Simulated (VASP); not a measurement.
All values below come from PBE GGA, VASP's PBE PAW potentials (set 64) (plane waves; VASP).

VASP ran on this input.

KPOINTS:
```
Automatic mesh
0
Gamma
 1 1 1
```

**INCAR**
```
SYSTEM = Ga32NP31
PREC = Normal
ENCUT = 400
EDIFF = 1E-5
NELM = 100
ALGO = Fast
LREAL = Auto
LASPH = .TRUE.
ISMEAR = 0
SIGMA = 0.05
GGA = PE
LMAXMIX = 4
LWAVE = .FALSE.
LCHARG = .FALSE.
NELMIN = 4
ISYM = 0
NELECT = 258.0
IBRION = 2
ISIF = 2
NSW = 60
EDIFFG = -0.03
```

**POSCAR**
```
Ga32NP31
1.0
 11.0671092084   0.0000000000   0.0000000000
  0.0000000000  11.0671092084   0.0000000000
  0.0000000000   0.0000000000  11.0671092084
Ga P N
32 31 1
Cart
  5.5335546042   0.0000000000   0.0000000000
  8.3003319063   2.7667773021   0.0000000000
  8.3003319063   0.0000000000   2.7667773021
  0.0000000000   0.0000000000   0.0000000000
  2.7667773021   2.7667773021   0.0000000000
  5.5335546042   5.5335546042   0.0000000000
  8.3003319063   8.3003319063   0.0000000000
  2.7667773021   0.0000000000   2.7667773021
  5.4836419417   2.8068291703   2.7519695100
  8.2949975597   5.5750230624   2.7812198796
  5.5335546042   0.0000000000   5.5335546042
  8.3030544152   2.7408802666   5.4856782898
  8.3003319063   0.0000000000   8.3003319063
  0.0000000000   5.5335546042   0.0000000000
  2.7667773021   8.3003319063   0.0000000000
  0.0000000000   2.7667773021   2.7667773021
  2.7667773021   5.5335546042   2.7667773021
  5.5335546042   8.3003319063   2.7667773021
  0.0000000000   0.0000000000   5.5335546042
  2.7667773021   2.7667773021   5.5335546042
  5.4914331866   5.5424414929   5.5566073927
  8.3003319063   8.3003319063   5.5335546042
  2.7667773021   0.0000000000   8.3003319063
  5.5335546042   2.7667773021   8.3003319063
  8.3003319063   5.5335546042   8.3003319063
  0.0000000000   8.3003319063   2.7667773021
  0.0000000000   5.5335546042   5.5335546042
  2.7667773021   8.3003319063   5.5335546042
  0.0000000000   2.7667773021   8.3003319063
  2.7667773021   5.5335546042   8.3003319063
  5.5335546042   8.3003319063   8.3003319063
  0.0000000000   8.3003319063   8.3003319063
  6.9169432552   1.3833886510   1.3833886510
  9.6837205574   4.1501659532   1.3833886510
  9.6837205574   1.3833886510   4.1501659532
  1.3833886510   1.3833886510   1.3833886510
  4.1501659532   4.1501659532   1.3833886510
  6.9169432552   6.9169432552   1.3833886510
  9.6837205574   9.6837205574   1.3833886510
  4.1501659532   1.3833886510   4.1501659532
  9.6837205574   6.9169432552   4.1501659532
  6.9169432552   1.3833886510   6.9169432552
  9.6837205574   4.1501659532   6.9169432552
  9.6837205574   1.3833886510   9.6837205574
  1.3833886510   6.9169432552   1.3833886510
  4.1501659532   9.6837205574   1.3833886510
  1.3833886510   4.1501659532   4.1501659532
  4.1501659532   6.9169432552   4.1501659532
  6.9169432552   9.6837205574   4.1501659532
  1.3833886510   1.3833886510   6.9169432552
  4.1501659532   4.1501659532   6.9169432552
  6.9169432552   6.9169432552   6.9169432552
  9.6837205574   9.6837205574   6.9169432552
  4.1501659532   1.3833886510   9.6837205574
  6.9169432552   4.1501659532   9.6837205574
  9.6837205574   6.9169432552   9.6837205574
  1.3833886510   9.6837205574   4.1501659532
  1.3833886510   6.9169432552   6.9169432552
  4.1501659532   9.6837205574   6.9169432552
  1.3833886510   4.1501659532   9.6837205574
  4.1501659532   6.9169432552   9.6837205574
  6.9169432552   9.6837205574   9.6837205574
  1.3833886510   9.6837205574   9.6837205574
  6.9603041891   4.1400616824   4.1469675586
```

POTCAR, in this order: Ga P N (PBE.64 set). Program: vasp_gam.

The resulting files:

### OUTCAR
```
 ion  position               nearest neighbor table
   1  0.500  0.000  0.000-  33 2.40  46 2.40  54 2.40  62 2.40
   2  0.750  0.250  0.000-  33 2.40  34 2.40  44 2.40  55 2.40
   3  0.750  0.000  0.250-  33 2.40  35 2.40  39 2.40  49 2.40
   4  0.000  0.000  0.000-  36 2.40  39 2.40  44 2.40  63 2.40
   5  0.250  0.250  0.000-  36 2.40  37 2.40  54 2.40  60 2.40
   6  0.500  0.500  0.000-  37 2.40  38 2.40  55 2.40  61 2.40
   7  0.750  0.750  0.000-  38 2.40  39 2.40  56 2.40  62 2.40
   8  0.250  0.000  0.250-  36 2.40  40 2.40  46 2.40  57 2.40
   9  0.495  0.254  0.249-  37 2.34  40 2.40  64 2.43  33 2.44
  10  0.750  0.504  0.251-  41 2.37  38 2.38  64 2.39  34 2.43
  11  0.500  0.000  0.500-  40 2.40  42 2.40  49 2.40  59 2.40
  12  0.750  0.248  0.496-  35 2.35  64 2.36  42 2.41  43 2.44
  13  0.750  0.000  0.750-  42 2.40  44 2.40  53 2.40  62 2.40
  14  0.000  0.500  0.000-  34 2.40  45 2.40  56 2.40  60 2.40
  15  0.250  0.750  0.000-  45 2.40  46 2.40  61 2.40  63 2.40
  16  0.000  0.250  0.250-  34 2.40  35 2.40  36 2.40  47 2.40
  17  0.250  0.500  0.250-  37 2.40  45 2.40  47 2.40  48 2.40
  18  0.500  0.750  0.250-  38 2.40  46 2.40  48 2.40  49 2.40
  19  0.000  0.000  0.500-  35 2.40  50 2.40  53 2.40  57 2.40
  20  0.250  0.250  0.500-  40 2.40  47 2.40  50 2.40  51 2.40
  21  0.496  0.501  0.502-  51 2.36  48 2.38  52 2.40  64 2.47
  22  0.750  0.750  0.500-  41 2.40  49 2.40  52 2.40  53 2.40
  23  0.250  0.000  0.750-  50 2.40  54 2.40  59 2.40  63 2.40
  24  0.500  0.250  0.750-  42 2.40  51 2.40  54 2.40  55 2.40
  25  0.750  0.500  0.750-  43 2.40  52 2.40  55 2.40  56 2.40
  26  0.000  0.750  0.250-  39 2.40  41 2.40  45 2.40  57 2.40
  27  0.000  0.500  0.500-  41 2.40  43 2.40  47 2.40  58 2.40
  28  0.250  0.750  0.500-  48 2.40  57 2.40  58 2.40  59 2.40
  29  0.000  0.250  0.750-  43 2.40  44 2.40  50 2.40  60 2.40
  30  0.250  0.500  0.750-  51 2.40  58 2.40  60 2.40  61 2.40
  31  0.500  0.750  0.750-  52 2.40  59 2.40  61 2.40  62 2.40
  32  0.000  0.750  0.750-  53 2.40  56 2.40  58 2.40  63 2.40
  33  0.625  0.125  0.125-   1 2.40   2 2.40   3 2.40   9 2.44
  34  0.875  0.375  0.125-   2 2.40  14 2.40  16 2.40  10 2.43
  35  0.875  0.125  0.375-  12 2.35   3 2.40  16 2.40  19 2.40
  36  0.125  0.125  0.125-   4 2.40   5 2.40   8 2.40  16 2.40
  37  0.375  0.375  0.125-   9 2.34   6 2.40   5 2.40  17 2.40
  38  0.625  0.625  0.125-  10 2.38   7 2.40   6 2.40  18 2.40
  39  0.875  0.875  0.125-   3 2.40   4 2.40   7 2.40  26 2.40
...
```

File OSZICAR:
```
...
RMM:   4    -0.280901617482E+03    0.22211E-02   -0.22045E-02   328   0.350E-01    0.279E-01
RMM:   5    -0.280901207199E+03    0.41028E-03   -0.49218E-03   330   0.156E-01    0.173E-01
RMM:   6    -0.280901232768E+03   -0.25569E-04   -0.28027E-03   330   0.944E-02    0.456E-02
RMM:   7    -0.280901275115E+03   -0.42347E-04   -0.15098E-03   327   0.604E-02    0.602E-02
RMM:   8    -0.280901204407E+03    0.70708E-04   -0.49741E-04   342   0.335E-02    0.240E-02
RMM:   9    -0.280901195596E+03    0.88108E-05   -0.73775E-05   274   0.151E-02
   5 F= -.28090120E+03 E0= -.28090120E+03  d E =-.273718E+00
       N       E                     dE             d eps       ncg     rms          rms(c)
DAV:   1    -0.280912921728E+03   -0.11717E-01   -0.23892E+00   360   0.292E+00    0.799E-01
RMM:   2    -0.280928363148E+03   -0.15441E-01   -0.19028E-01   324   0.906E-01    0.284E-01
RMM:   3    -0.280930163387E+03   -0.18002E-02   -0.32034E-02   337   0.379E-01    0.219E-01
RMM:   4    -0.280929665270E+03    0.49812E-03   -0.47749E-03   329   0.160E-01    0.119E-01
RMM:   5    -0.280929583554E+03    0.81716E-04   -0.10184E-03   332   0.708E-02    0.733E-02
RMM:   6    -0.280929588876E+03   -0.53220E-05   -0.49801E-04   327   0.410E-02    0.204E-02
RMM:   7    -0.280929602359E+03   -0.13483E-04   -0.29769E-04   320   0.263E-02    0.265E-02
RMM:   8    -0.280929586025E+03    0.16334E-04   -0.88908E-05   272   0.144E-02    0.101E-02
RMM:   9    -0.280929585065E+03    0.96080E-06   -0.16229E-05   206   0.671E-03
   6 F= -.28092959E+03 E0= -.28092959E+03  d E =-.302107E+00
       N       E                     dE             d eps       ncg     rms          rms(c)
DAV:   1    -0.281007502465E+03   -0.77916E-01   -0.43089E+00   324   0.382E+00    0.121E+00
RMM:   2    -0.281030750864E+03   -0.23248E-01   -0.30152E-01   324   0.117E+00    0.315E-01
RMM:   3    -0.281035105556E+03   -0.43547E-02   -0.55529E-02   340   0.504E-01    0.267E-01
RMM:   4    -0.281034901349E+03    0.20421E-03   -0.70578E-03   332   0.203E-01    0.178E-01
RMM:   5    -0.281034834705E+03    0.66644E-04   -0.32501E-03   325   0.110E-01    0.452E-02
RMM:   6    -0.281034797037E+03    0.37668E-04   -0.53052E-04   333   0.516E-02    0.335E-02
RMM:   7    -0.281034813382E+03   -0.16346E-04   -0.46085E-04   324   0.328E-02    0.183E-02
RMM:   8    -0.281034800719E+03    0.12663E-04   -0.11819E-04   314   0.194E-02    0.885E-03
RMM:   9    -0.281034803663E+03   -0.29435E-05   -0.26238E-05   215   0.950E-03
   7 F= -.28103480E+03 E0= -.28103480E+03  d E =-.105219E+00
       N       E                     dE             d eps       ncg     rms          rms(c)
DAV:   1    -0.281040146203E+03   -0.53455E-02   -0.74683E-01   360   0.159E+00    0.496E-01
RMM:   2    -0.281044257139E+03   -0.41109E-02   -0.53196E-02   324   0.491E-01    0.132E-01
RMM:   3    -0.281045016688E+03   -0.75955E-03   -0.97233E-03   339   0.212E-01    0.108E-01
RMM:   4    -0.281044986807E+03    0.29881E-04   -0.12776E-03   333   0.860E-02    0.724E-02
RMM:   5    -0.281044974919E+03    0.11888E-04   -0.55863E-04   326   0.460E-02    0.182E-02
RMM:   6    -0.281044968911E+03    0.60087E-05   -0.91405E-05   310   0.215E-02
   8 F= -.28104497E+03 E0= -.28104497E+03  d E =-.115384E+00
       N       E                     dE             d eps       ncg     rms          rms(c)
DAV:   1    -0.281057513064E+03   -0.12538E-01   -0.59861E-01   324   0.161E+00    0.446E-01
RMM:   2    -0.281060829053E+03   -0.33160E-02   -0.44659E-02   324   0.438E-01    0.138E-01
RMM:   3    -0.281061466462E+03   -0.63741E-03   -0.83345E-03   352   0.180E-01    0.952E-02
RMM:   4    -0.281061352004E+03    0.11446E-03   -0.83826E-04   326   0.678E-02    0.503E-02
RMM:   5    -0.281061355679E+03   -0.36758E-05   -0.46752E-04   325   0.396E-02    0.188E-02
RMM:   6    -0.281061345054E+03    0.10625E-04   -0.72828E-05   310   0.185E-02    0.112E-02
RMM:   7    -0.281061346350E+03   -0.12962E-05   -0.39090E-05   237   0.103E-02
   9 F= -.28106135E+03 E0= -.28106135E+03  d E =-.163774E-01
       N       E                     dE             d eps       ncg     rms          rms(c)
DAV:   1    -0.281061657168E+03   -0.31211E-03   -0.20305E-02   376   0.294E-01    0.816E-02
RMM:   2    -0.281061762813E+03   -0.10564E-03   -0.14355E-03   324   0.789E-02    0.255E-02
RMM:   3    -0.281061784947E+03   -0.22134E-04   -0.28541E-04   354   0.329E-02    0.174E-02
RMM:   4    -0.281061781389E+03    0.35579E-05   -0.28329E-05   209   0.124E-02
  10 F= -.28106178E+03 E0= -.28106178E+03  d E =-.168125E-01
       N       E                     dE             d eps       ncg     rms          rms(c)
DAV:   1    -0.281063577456E+03   -0.17925E-02   -0.25476E-01   344   0.908E-01    0.287E-01
RMM:   2    -0.281064971941E+03   -0.13945E-02   -0.16649E-02   324   0.274E-01    0.674E-02
RMM:   3    -0.281065209108E+03   -0.23717E-03   -0.28418E-03   330   0.121E-01    0.616E-02
RMM:   4    -0.281065208867E+03    0.24031E-06   -0.43780E-04   340   0.509E-02    0.474E-02
RMM:   5    -0.281065202269E+03    0.65989E-05   -0.21650E-04   324   0.267E-02    0.138E-02
RMM:   6    -0.281065198376E+03    0.38930E-05   -0.33394E-05   237   0.130E-02
  11 F= -.28106520E+03 E0= -.28106520E+03  d E =-.341699E-02
       N       E                     dE             d eps       ncg     rms          rms(c)
DAV:   1    -0.281065205521E+03   -0.32520E-05   -0.20415E-03   384   0.822E-02    0.233E-02
RMM:   2    -0.281065218780E+03   -0.13259E-04   -0.15106E-04   322   0.261E-02    0.750E-03
RMM:   3    -0.281065220285E+03   -0.15051E-05   -0.23064E-05   201   0.111E-02    0.913E-03
RMM:   4    -0.281065220095E+03    0.18997E-06   -0.34019E-06   180   0.439E-03
  12 F= -.28106522E+03 E0= -.28106522E+03  d E =-.343871E-02
       N       E                     dE             d eps       ncg     rms          rms(c)
DAV:   1    -0.281065923729E+03   -0.70344E-03   -0.39196E-02   344   0.400E-01    0.111E-01
RMM:   2    -0.281066103724E+03   -0.18000E-03   -0.26044E-03   324   0.106E-01    0.324E-02
RMM:   3    -0.281066150719E+03   -0.46995E-04   -0.58704E-04   353   0.462E-02    0.260E-02
RMM:   4    -0.281066145112E+03    0.56070E-05   -0.53489E-05   278   0.172E-02
  13 F= -.28106615E+03 E0= -.28106615E+03  d E =-.925016E-03
       N       E                     dE             d eps       ncg     rms          rms(c)
DAV:   1    -0.281066153519E+03   -0.28005E-05   -0.10628E-03   376   0.657E-02    0.206E-02
RMM:   2    -0.281066153996E+03   -0.47676E-06   -0.67952E-05   286   0.163E-02    0.776E-03
RMM:   3    -0.281066155188E+03   -0.11916E-05   -0.21349E-05   204   0.808E-03    0.423E-03
RMM:   4    -0.281066155364E+03   -0.17619E-06   -0.32493E-06   174   0.360E-03
  14 F= -.28106616E+03 E0= -.28106616E+03  d E =-.935269E-03
       N       E                     dE             d eps       ncg     rms          rms(c)
DAV:   1    -0.281066082907E+03    0.72281E-04   -0.18866E-02   344   0.269E-01    0.816E-02
RMM:   2    -0.281066191465E+03   -0.10856E-03   -0.13552E-03   324   0.787E-02    0.219E-02
RMM:   3    -0.281066215206E+03   -0.23740E-04   -0.26535E-04   348   0.337E-02    0.180E-02
RMM:   4    -0.281066212942E+03    0.22639E-05   -0.28461E-05   212   0.129E-02
  15 F= -.28106621E+03 E0= -.28106621E+03  d E =-.575780E-04
       N       E                     dE             d eps       ncg     rms          rms(c)
DAV:   1    -0.281066291963E+03   -0.76758E-04   -0.34030E-03   344   0.115E-01    0.325E-02
RMM:   2    -0.281066312872E+03   -0.20908E-04   -0.24499E-04   324   0.336E-02    0.830E-03
RMM:   3    -0.281066315774E+03   -0.29020E-05   -0.37693E-05   222   0.137E-02    0.684E-03
RMM:   4    -0.281066315357E+03    0.41626E-06   -0.46516E-06   171   0.515E-03
  16 F= -.28106632E+03 E0= -.28106632E+03  d E =-.159994E-03
```

OUTCAR:
```
------------------------ aborting loop because EDIFF is reached ----------------------------------------
  FORCE on cell =-STRESS in cart. coord.  units (eV):
  Direction    XX          YY          ZZ          XY          YZ          ZX
  --------------------------------------------------------------------------------------
  Total       15.7944635     15.8141324     15.8448158     -0.0016497     -0.0124938     -0.0038589
  in kB       18.6686483     18.6918964     18.7281635     -0.0019499     -0.0147674     -0.0045611
  external PRESSURE =      18.6962361 kB  Pullay stress =       0.0000000 kB
  volume of cell :     1355.51
      direct lattice vectors                 reciprocal lattice vectors
    11.067109208  0.000000000  0.000000000     0.090357832  0.000000000  0.000000000
     0.000000000 11.067109208  0.000000000     0.000000000  0.090357832  0.000000000
     0.000000000  0.000000000 11.067109208     0.000000000  0.000000000  0.090357832
  FREE ENERGIE OF THE ION-ELECTRON SYSTEM (eV)
  ---------------------------------------------------
  free  energy   TOTEN  =      -281.0663153573 eV

  energy  without entropy=     -281.0663153573  energy(sigma->0) =     -281.06631536

 reached required accuracy - stopping structural energy minimisation
```
(Selected blocks of OUTCAR.)

File CONTCAR:
```
Ga32NP31
   1.00000000000000
    11.0671092083999998    0.0000000000000000    0.0000000000000000
     0.0000000000000000   11.0671092083999998    0.0000000000000000
     0.0000000000000000    0.0000000000000000   11.0671092083999998
  Ga              P               N
    32    31     1
Direct
     0.5020049774334593    0.0022834066001453    0.0022574825543229
     0.7499858255911324    0.2500279790496867    0.0020430880330275
     0.7500260537541859    0.0020206636659991    0.2496952575980422
     0.9993052144767910    0.0006915041329109    0.0005426619407292
     0.2519606986891086    0.2519311113025305    0.0016116420557062
     0.4998277476276117    0.5003364991769526    0.0022495566314949
     0.7480826561926520    0.7479917236358444    0.0016316590105987
     0.2520356618608589    0.0020333085630869    0.2517451570771924
     0.5170006318809295    0.2676967001702314    0.2671916524558646
     0.7327169649517759    0.4830847695077833    0.2673885722319675
     0.4998344151171059    0.0025030293166432    0.5000484754960766
     0.7327236041131707    0.2672140125185583    0.4823653930203990
     0.7482552340468445    0.0020992899002563    0.7479401140529252
     0.9976550795050595    0.4979810310187404    0.0022286486701008
     0.2507127809959374    0.7493415795660820    0.0005840041846811
     0.9979983680369455    0.2498610803445366    0.2497722496055153
     0.2518356237240171    0.5001995075309673    0.2498617652270359
     0.4998902595265747    0.7480317090538168    0.2498950977153915
     0.9977030985965947    0.0021736001286037    0.4978820839850579
     0.2518817574923134    0.2498859831517841    0.5001016541504656
     0.5166682933256875    0.4831522720418977    0.4832529659319594
     0.7500079944948274    0.7481273174674425    0.5000338891901897
     0.2507537741635196    0.0005020693710521    0.7491836973929012
     0.4999895987154042    0.2498901150273756    0.7479347608294046
     0.7499864424629590    0.4999523117786284    0.7478367107153502
     0.9980655320002156    0.7482585905188240    0.2517895025958052
     0.9976297098309939    0.5001043938007246    0.5001826521871729
     0.2519429115996331    0.7480095125966274    0.4982228256699104
     0.9978766195811823    0.2517370601457208    0.7478102394886613
     0.2518840572120949    0.4981809707680875    0.7481557666977396
     0.5018204956599308    0.7481787736127540    0.7480292866010662
     0.9994328088940986    0.7491991552323978    0.7492275966951226
     0.6234355967129441    0.1302186064966746    0.1300971571334460
     0.8698558307646576    0.3765183796961581    0.1301601269493609
     0.8699847216289117    0.1299396514538760    0.3762907995766165
     0.1256830911484514    0.1255805917204763    0.1253376651343906
     0.3796859678677309    0.3737384041349774    0.1298136223282063
     0.6264941711972498    0.6202355161739492    0.1299200500010268
     0.8743609417863862    0.8743897009804005    0.1253295542584380
     0.3798517418027063    0.1301865870263105    0.3734478868985208
     0.8700822385022647    0.6202998401848298    0.3735590711176338
     0.6266204370088974    0.1300940710399299    0.6199337096247665
     0.8698762685628316    0.3733576089521459    0.6198786719800115
     0.8743897094602936    0.1256395916318069    0.8744291414874374
     0.1242184181019720    0.6244533357381792    0.1255923331630579
     0.3756487041623600    0.8756759813203023    0.1256733291450939
     0.1249083238967171    0.3750238544740153    0.3750183216859974
     0.3797856751218378    0.6201339657182270    0.3763872629055805
     0.6248730590045016    0.8751530450667140    0.3749404785556835
     0.1242743962919639    0.1255538770844024    0.6243314503927581
     0.3797336344733186    0.3763769080431568    0.6202472841732455
     0.6235332207958818    0.6201706835414152    0.6201035305575889
     0.8743076216532344    0.8756474322683404    0.6243641873589236
     0.3756685738611348    0.1256099685827232    0.8755526165037376
     0.6249082178678039    0.3750587256358060    0.8750382865077232
     0.8742734281587839    0.6242383222204204    0.8755259689321612
     0.1250373371985523    0.8751714691290287    0.3750232566064126
     0.1257470641697475    0.6243242974226818    0.6243697879523230
     0.3756788697267537    0.8742879134151791    0.6242725197719707
     0.1246468493011471    0.3750078128210114    0.8749035938221151
     0.3756280382060140    0.6244554742637822    0.8742114335110466
     0.6250025048731137    0.8753163331624652    0.8749485136494608
     0.1250192373496927    0.8749559060630339    0.8749068521703860
     0.6246572177885265    0.3754211138408877    0.3751304264530044
```

**OUTCAR**
```
 val. band max:        3.7452165070   @ k =   0.0000   0.0000   0.0000

 cond. band min:       4.4216988063   @ k =   0.0000   0.0000   0.0000


 Fermi energy:         4.0104805179

 k-point     1 :       0.0000    0.0000    0.0000
  band No.  band energies     occupation
      1     -10.9961      2.00000
      2      -9.1305      2.00000
      3      -8.2722      2.00000
      4      -8.2703      2.00000
      5      -8.2693      2.00000
      6      -8.2494      2.00000
      7      -8.2489      2.00000
      8      -8.1169      2.00000
      9      -7.5648      2.00000
     10      -7.5617      2.00000
     11      -7.5613      2.00000
     12      -7.5225      2.00000
     13      -7.5221      2.00000
     14      -7.5216      2.00000
     15      -7.5147      2.00000
     16      -7.5142      2.00000
     17      -7.5135      2.00000
     18      -7.5010      2.00000
     19      -7.5005      2.00000
     20      -7.4302      2.00000
     21      -7.3729      2.00000
     22      -7.3725      2.00000
     23      -7.3723      2.00000
     24      -6.8519      2.00000
     25      -6.5741      2.00000
     26      -6.5737      2.00000
     27      -6.5567      2.00000
     28      -6.5015      2.00000
     29      -6.5006      2.00000
     30      -6.4996      2.00000
     31      -6.4788      2.00000
     32      -6.4785      2.00000
     33      -3.6031      2.00000
     34      -3.6028      2.00000
     35      -3.6027      2.00000
     36      -3.4748      2.00000
     37      -3.4738      2.00000
     38      -3.4734      2.00000
     39      -3.4084      2.00000
     40      -3.3942      2.00000
     41      -3.3941      2.00000
     42      -3.3932      2.00000
     43      -3.3914      2.00000
     44      -3.3901      2.00000
     45      -3.3896      2.00000
     46      -2.6217      2.00000
     47      -2.4047      2.00000
     48      -2.4042      2.00000
     49      -2.4037      2.00000
     50      -2.3637      2.00000
     51      -2.3635      2.00000
...
```

At this cut-off the stress carries a Pulay error, which pulls relaxed volumes low. The cell is charged, with a uniform compensating background. The supercell is sampled at Γ alone, which is coarse: total energies, pressure and levels can be off, energies of defects by several tenths of an eV.

The cell is a supercell with a defect, built from GaP (zinc blende): N_P, charge -2. Nitrogen has as many valence electrons as phosphorus, so the two extra electrons fill a level above the valence band. The "val. band max" printed at 3.7452 eV is that level; the valence band itself ends at 2.88 eV, and the two printed edges don't give the gap of GaP. The run is not spin-polarised, so no state with unpaired spins was tried.
